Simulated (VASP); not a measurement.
# Y3SiPb (Pm-3m) in VASP: further runs

The runs below take Y3SiPb through single point, with r2SCAN.

All numbers are computed with VASP 6.6.1; they aren't measurements. Logs are shortened: lines on timing, memory, paths and dates and some standing lists are left out, and cuts for length are marked.

## Step 1: The cell of the first run

It takes space group Pm-3m (No. 221, cubic). The conventional cell has a = 5.304 Å, b = 5.304 Å, c = 5.304 Å, α = 90.00°, β = 90.00°, γ = 90.00°. Pb (site symmetry m-3m) has 12 Y at 3.75 Å and 8 Si at 4.59 Å within 4.9 Å. Within 3.5 Å of Si (site symmetry m-3m) lie 6 Y at 2.65 Å. Y (site symmetry 4/mmm) has 2 Si at 2.65 Å within 3.5 Å.

## Step 2: Single point, r2SCAN

The input, POSCAR:

```
Y3SiPb
1.0
    5.3039602103      0.0000000000      0.0000000000
    0.0000000000      5.3039602103      0.0000000000
    0.0000000000      0.0000000000      5.3039602103
Pb Si Y
1 1 3
Direct
    0.0000000000      0.0000000000      0.0000000000
    0.5000000000      0.5000000000      0.5000000000
    0.5000000000      0.5000000000      0.0000000000
    0.0000000000      0.5000000000      0.5000000000
    0.5000000000      0.0000000000      0.5000000000
```

The input, INCAR.step1:

```
PREC = Accurate ; ENCUT = 520
ISMEAR = 1 ; SIGMA = 0.1
LREAL = False ; LASPH = True
NELM = 60 ; NBANDS = 34
GGA = PE ; ALGO = Normal
EDIFF = 1E-4 ; LWAVE = True
LCHARG = False
```

The input, INCAR.step2:

```
PREC = Accurate ; ENCUT = 520
EDIFF = 1E-6 ; ISMEAR = 1
SIGMA = 0.1 ; LREAL = False
LASPH = True ; NELM = 60
ALGO = Normal ; ISIF = 2
LWAVE = False ; LCHARG = False
METAGGA = R2SCAN ; LMIXTAU = True
NBANDS = 34 ; ISTART = 1
```

The input, KPOINTS:

```
Automatic mesh
0
Gamma
  4 4 4
```

Potentials or basis: VASP PAW PBE potentials, release 64 (Pb_d, Si, Y_sv).

On the command line:

```
cat potpaw_PBE.64/Pb_d/POTCAR potpaw_PBE.64/Si/POTCAR potpaw_PBE.64/Y_sv/POTCAR > POTCAR
cp INCAR.step1 INCAR
mpirun -np 1 vasp_std > vasp.out
cp INCAR.step2 INCAR
mpirun -np 1 vasp_std > vasp.out
```

OUTCAR:

```text
PREC = Accurate
   ENCUT = 520
   EDIFF = 1E-6
   ISMEAR = 1
   LREAL = False
   LASPH = True
   NELM = 60
   ISIF = 2
   METAGGA = R2SCAN
   ISTART = 1

 ion  position               nearest neighbor table
   1  0.000  0.000  0.000-   3 3.75   4 3.75   5 3.75   4 3.75   5 3.75   3 3.75   4 3.75   4 3.75
                             3 3.75   5 3.75   5 3.75   3 3.75
   2  0.500  0.500  0.500-   3 2.65   4 2.65   5 2.65   3 2.65   5 2.65   4 2.65
   3  0.500  0.500  0.000-   2 2.65   2 2.65   4 3.75   5 3.75   1 3.75   4 3.75   5 3.75   1 3.75
                             5 3.75   5 3.75   1 3.75   4 3.75   4 3.75   1 3.75
   4  0.000  0.500  0.500-   2 2.65   2 2.65   3 3.75   5 3.75   1 3.75   3 3.75   1 3.75   5 3.75
                             1 3.75   1 3.75   3 3.75   5 3.75   3 3.75   5 3.75
   5  0.500  0.000  0.500-   2 2.65   2 2.65   3 3.75   4 3.75   1 3.75   3 3.75   1 3.75   3 3.75
                             4 3.75   3 3.75   1 3.75   4 3.75   1 3.75   4 3.75

  LATTYP: Found a simple cubic cell.
 ALAT       =     5.3039602103

  Lattice vectors:

 A1 = (   5.3039602103,   0.0000000000,   0.0000000000)
 A2 = (   0.0000000000,   5.3039602103,   0.0000000000)
 A3 = (   0.0000000000,   0.0000000000,   5.3039602103)

Analysis of symmetry for initial positions (statically):
=====================================================================
 Subroutine PRICEL returns:
 Original cell was already a primitive cell.

 Routine SETGRP: Setting up the symmetry group for a
 simple cubic supercell.

 Subroutine GETGRP returns: Found 48 space group operations
 (whereof 48 operations were pure point group operations)
 out of a pool of 48 trial point group operations.

The static configuration has the point symmetry O_h .

Analysis of symmetry for dynamics (positions and initial velocities):
=====================================================================
 Subroutine PRICEL returns:
 Original cell was already a primitive cell.

 Routine SETGRP: Setting up the symmetry group for a
 simple cubic supercell.

 Subroutine GETGRP returns: Found 48 space group operations
 (whereof 48 operations were pure point group operations)
 out of a pool of 48 trial point group operations.

The dynamic configuration has the point symmetry O_h .

 Subroutine INISYM returns: Found 48 space group operations
 (whereof 48 operations are pure point group operations),
 and found     1 'primitive' translations

----------------------------------------------------------------------------------------

                                     Primitive cell

  volume of cell :     149.2110

  direct lattice vectors                    reciprocal lattice vectors
     5.303960210  0.000000000  0.000000000     0.188538368  0.000000000  0.000000000
     0.000000000  5.303960210  0.000000000     0.000000000  0.188538368  0.000000000
     0.000000000  0.000000000  5.303960210     0.000000000  0.000000000  0.188538368

  length of vectors
     5.303960210  5.303960210  5.303960210     0.188538368  0.188538368  0.188538368

  position of ions in fractional coordinates (direct lattice)
     0.000000000  0.000000000  0.000000000
     0.500000000  0.500000000  0.500000000
     0.500000000  0.500000000  0.000000000
     0.000000000  0.500000000  0.500000000
     0.500000000  0.000000000  0.500000000

  ion indices of the primitive-cell ions
   primitive index   ion index
                 1           1
                 2           2
                 3           3
                 4           4
                 5           5

----------------------------------------------------------------------------------------

 KPOINTS: Automatic mesh

Automatic generation of k-mesh.
 Grid dimensions read from file:
 generate k-points for:    4    4    4

 Generating k-lattice:

  Cartesian coordinates                     Fractional coordinates (reciprocal lattice)
     0.047134592  0.000000000  0.000000000     0.250000000  0.000000000  0.000000000
     0.000000000  0.047134592  0.000000000     0.000000000  0.250000000  0.000000000
     0.000000000  0.000000000  0.047134592     0.000000000  0.000000000  0.250000000

  Length of vectors
     0.047134592  0.047134592  0.047134592

  Shift w.r.t. Gamma in fractional coordinates (k-lattice)
     0.000000000  0.000000000  0.000000000

 Subroutine IBZKPT returns following result:
 ===========================================

 Found     10 irreducible k-points:

 Following reciprocal coordinates:
            Coordinates               Weight
  0.000000  0.000000  0.000000      1.000000
  0.250000  0.000000  0.000000      6.000000
  0.500000  0.000000  0.000000      3.000000
  0.250000  0.250000  0.000000     12.000000
  0.500000  0.250000  0.000000     12.000000
  0.500000  0.500000  0.000000      3.000000
  0.250000  0.250000  0.250000      8.000000
  0.500000  0.250000  0.250000     12.000000
  0.500000  0.500000  0.250000      6.000000
  0.500000  0.500000  0.500000      1.000000
   k-points           NKPTS =     10   k-points in BZ     NKDIM =     10   number of bands    NBANDS=     34
   number of dos      NEDOS =    301   number of ions     NIONS =      5
   total plane-waves  NPLWV =  64000
   dimension x,y,z NGX =    40 NGY =   40 NGZ =   40
   dimension x,y,z NGXF=    80 NGYF=   80 NGZF=   80
   ions per type =               1   1   3
   NGX,Y,Z   is equivalent  to a cutoff of  12.54, 12.54, 12.54 a.u.
   NGXF,Y,Z  is equivalent  to a cutoff of  25.07, 25.07, 25.07 a.u.
 SYSTEM =  unknown system
   PREC   = accura    normal or accurate (medium, high low for compatibility)
   ISTART =      1    job   : 0-new  1-cont  2-samecut
   ICHARG =      0    charge: 1-file 2-atom 10-const
   ISPIN  =      1    spin polarized calculation?
   LNONCOLLINEAR =      F non collinear calculations
   LSORBIT =      F    spin-orbit coupling
   LASPH  =      T    aspherical Exc in radial PAW
   ENCUT  =  520.0 eV  38.22 Ry    6.18 a.u.   9.86  9.86  9.86*2*pi/ulx,y,z
   NELM   =     60;   NELMIN=  2; NELMDL=  0     # of ELM steps
   EDIFF  = 0.1E-05   stopping-criterion for ELM
   LREAL  =      F    real-space projection
   EDIFFG = 0.1E-04   stopping-criterion for IOM
   NSW    =      0    number of steps for IOM
   IBRION =     -1    ionic relax: 0-MD 1-quasi-New 2-CG
   NFREE  =      0    steps in history (QN), initial steepest desc. (CG)
   ISIF   =      2    stress and relaxation
   ISYM   =      2    0-nonsym 1-usesym 2-fastsym
   POTIM  = 0.5000    time-step for ionic-motion
   TEBEG  =    0.0;   TEEND  =   0.0 temperature during run
   PSTRESS=    0.0 pullay stress
   NELECT =      51.0000    total number of electrons
   NUPDOWN=      -1.0000    fix difference up-down
   EMIN   =  10.00;   EMAX   =-10.00  energy-range for DOS
   EFERMI =   0.00;   METHOD = LEGACY
   ISMEAR =     1;   SIGMA  =   0.10  broadening in eV -4-tet -1-fermi 0-gaus
   EFERMI_NEDOS =   21; number of points for ismear=-14 and -15
   IALGO  =     38    algorithm
   IMIX   =      4    mixing-type and parameters
     AMIX     =   0.40;   BMIX     =  1.00
     AMIX_MAG =   1.60;   BMIX_MAG =  1.00
  volume/ion in A,a.u.               =      29.84       201.39
  Fermi-wavevector in a.u.,A,eV,Ry     =   1.144629  2.163035 17.826011  1.310175
  Thomas-Fermi vector in A             =   2.281320
   LORBIT       =      0    0 simple, 1 ext, 2 COOP (PROOUT), +10 PAW based schemes
   METAGGA = R2SCAN    functional components
   LHFCALC =     F    Hartree Fock is set to
   AEXX    =    0.0000 exact exchange contribution
   IVDW    =     0    specifies the selected vdW correction
   LEPSILON=     F    determine dielectric tensor
   LRPA    =     F    only Hartree local field effects (RPA)
 non-spin polarized calculation
 Methfessel and Paxton  Order N= 1 SIGMA  =   0.10
  energy-cutoff  :      520.00
  volume of cell :      149.21
 maximum number of plane-waves:      4068
 NGX is ok and might be reduce to    40
   NGX = 19   NGY = 19   NGZ = 19

 number of electron      51.0000012 magnetization

 Free energy of the ion-electron system (eV)
  ---------------------------------------------------
  ext. energy  EPLUGINS =         0.00000000
  ---------------------------------------------------
  free energy    TOTEN  =      -128.47825294 eV

  energy without entropy =     -128.47490295  energy(sigma->0) =     -128.47713627

 E-fermi :   4.4453     XC(G=0): -10.0925

 val. band max:        4.2363152616   @ k =   0.2500   0.0000   0.0000
 cond. band min:       4.4769767476   @ k =   0.5000   0.2500   0.0000
 fundamental gap:      0.2406614859
 Fermi energy:         4.4453130012

 k-point     1 :       0.0000    0.0000    0.0000
  band No.  band energies     occupation
      1     -40.1681      2.00000
      2     -40.1252      2.00000
      3     -40.1252      2.00000
      4     -19.6664      2.00000
      5     -19.6664      2.00000
      6     -19.6664      2.00000
[... 26 lines left out ...]
     33       6.9449      0.00000
     34       7.0519      0.00000

 k-point     2 :       0.2500    0.0000    0.0000
  band No.  band energies     occupation
      1     -40.1625      2.00000
      2     -40.1305      2.00000
      3     -40.1252      2.00000
      4     -19.6439      2.00000
      5     -19.6439      2.00000
      6     -19.6330      2.00000
[... 26 lines left out ...]
     33       6.9724      0.00000
     34       7.7037      0.00000

 k-point     3 :       0.5000    0.0000    0.0000
  band No.  band energies     occupation
      1     -40.1537      2.00000
      2     -40.1392      2.00000
      3     -40.1251      2.00000
      4     -19.6130      2.00000
      5     -19.6130      2.00000
      6     -19.5658      2.00000
[... 26 lines left out ...]
     33       6.9776      0.00000
     34       7.0529      0.00000
[... 186 lines left out ...]
 k-point     9 :       0.5000    0.5000    0.2500
  band No.  band energies     occupation
      1     -40.1392      2.00000
      2     -40.1391      2.00000
      3     -40.1391      2.00000
      4     -19.7568      2.00000
      5     -19.6480      2.00000
      6     -19.6152      2.00000
[... 26 lines left out ...]
     33       7.3193      0.00000
     34       7.7269      0.00000

 k-point    10 :       0.5000    0.5000    0.5000
  band No.  band energies     occupation
      1     -40.1390      2.00000
      2     -40.1390      2.00000
      3     -40.1390      2.00000
      4     -19.8173      2.00000
      5     -19.6471      2.00000
      6     -19.6471      2.00000
[... 26 lines left out ...]
     33       7.6522      0.00000
     34       7.6522      0.00000

------------------------ aborting loop because EDIFF is reached ----------------------------------------

  FORCE on cell =-STRESS in cart. coord.  units (eV):
  Direction    XX          YY          ZZ          XY          YZ          ZX
  --------------------------------------------------------------------------------------
  -------------------------------------------------------------------------------------
  Total        1.0374218      1.0374218      1.0374218      0.0000000      0.0000000     -0.0000000
  in kB       11.1394872     11.1394872     11.1394872      0.0000000      0.0000000     -0.0000000
  external PRESSURE =      11.1394872 kB  Pullay stress =       0.0000000 kB

 VOLUME and BASIS-vectors are now :
 -----------------------------------------------------------------------------
  energy-cutoff  :      520.00
  volume of cell :      149.21
      direct lattice vectors                 reciprocal lattice vectors
     5.303960210  0.000000000  0.000000000     0.188538368  0.000000000  0.000000000
     0.000000000  5.303960210  0.000000000     0.000000000  0.188538368  0.000000000
     0.000000000  0.000000000  5.303960210     0.000000000  0.000000000  0.188538368

 POSITION                                       TOTAL-FORCE (eV/Angst)
 -----------------------------------------------------------------------------------
      0.00000      0.00000      0.00000         0.000000      0.000000      0.000000
      2.65198      2.65198      2.65198         0.000000      0.000000      0.000000
      2.65198      2.65198      0.00000         0.000000      0.000000      0.000000
      0.00000      2.65198      2.65198         0.000000      0.000000      0.000000
      2.65198      0.00000      2.65198         0.000000      0.000000      0.000000
 -----------------------------------------------------------------------------------
    total drift:                                0.000000     -0.000000     -0.000000

  FREE ENERGIE OF THE ION-ELECTRON SYSTEM (eV)
  ---------------------------------------------------
  free  energy   TOTEN  =      -128.4782529364 eV

  energy  without entropy=     -128.4749029509  energy(sigma->0) =     -128.47713627
```

Wall time 1.8 min (1 thread of Intel Xeon 6975P-C (Granite Rapids), shared host); peak memory 0.29 GiB.

Results:

```yaml
Free_energy: -128.4783 eV
Pressure: 1.1 GPa
Band_gap_on_the_k_mesh: zero (an odd number of electrons rules out a gap without spin polarisation)
```

Levels at points of the mesh, in eV from the Fermi level:
```tsv
k point	band 22	band 23	band 24	band 25	band 26	band 27	band 28	band 29
(0.00, 0.00, 0.00)	-1.48	-0.77	-0.77	-0.77	-0.62	-0.62	0.45	0.91
(0.50, 0.00, 0.00)	-1.56	-1.56	-1.47	-1.47	-0.51	0.45	1.17	1.45
(0.50, 0.50, 0.00)	-2.08	-1.75	-1.75	-1.45	0.52	0.52	1.34	1.47
(0.50, 0.50, 0.50)	-3.94	-1.85	-1.85	-1.85	1.13	1.13	1.13	1.54
```

Caveat: the PAW data sets were made with another functional, which shifts forces and pressure a little; spin-orbit coupling is left out, which moves the levels of the heavy elements.

(Continued in part 2 of 3.)

The gap in the log of VASP goes by the Fermi energy; the results here count the filled bands.